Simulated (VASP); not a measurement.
All values below come from PBE GGA, VASP's PBE PAW potentials (set 64) (plane waves; VASP 6.6.1).

The input files of a VASP run:

**KPOINTS**
```
Automatic mesh
0
Gamma
9 9 9
0 0 0
```

### POSCAR
```
K
1
   -2.6400000000     2.6400000000     2.6400000000
    2.6400000000    -2.6400000000     2.6400000000
    2.6400000000     2.6400000000    -2.6400000000
K
1
Direct
  0.0000000000   0.0000000000   0.0000000000
```

**INCAR**
```
ALGO = Normal
EDIFF = 1E-6
EDIFFG = -0.01
ENCUT = 480
GGA = PE
IBRION = 2
ISIF = 3
ISMEAR = 1
LASPH = .True.
LCHARG = .False.
LREAL = .False.
LWAVE = .False.
NELM = 100
NSW = 60
PREC = Accurate
SIGMA = 0.1
SYSTEM = K
```

POTCAR, in this order: K_sv (PBE.64 set). Program: vasp_std.

Q: Predict the energy per atom (σ→0), band gap (on the k-mesh).

A: 
```yaml
energy per atom (σ→0): -1.050 eV/atom
band gap (on the k-mesh): none (metal, semimetal or under 0.01 eV)
```

**OSZICAR**
```
...
DAV:   5    -0.104967487900E+01   -0.28017E-03   -0.28017E-03   952   0.248E-01    0.200E+00
DAV:   6    -0.104979754121E+01   -0.12266E-03   -0.13946E-03   928   0.281E-01    0.124E+00
DAV:   7    -0.105018762377E+01   -0.39008E-03   -0.29025E-03   872   0.402E-01    0.528E-02
DAV:   8    -0.105024690380E+01   -0.59280E-04   -0.12736E-04   872   0.153E-01    0.196E-02
DAV:   9    -0.105026097924E+01   -0.14075E-04   -0.12711E-05   848   0.314E-02    0.854E-03
DAV:  10    -0.105025996027E+01    0.10190E-05   -0.27709E-06   920   0.155E-02    0.130E-03
DAV:  11    -0.105025993076E+01    0.29514E-07   -0.44534E-08   488   0.253E-03
   1 F= -.10502599E+01 E0= -.10501210E+01  d E =-.105026E+01
```

The compound is K in the bcc structure. The cell relaxation met its threshold at the first step, so the cell kept its starting size.
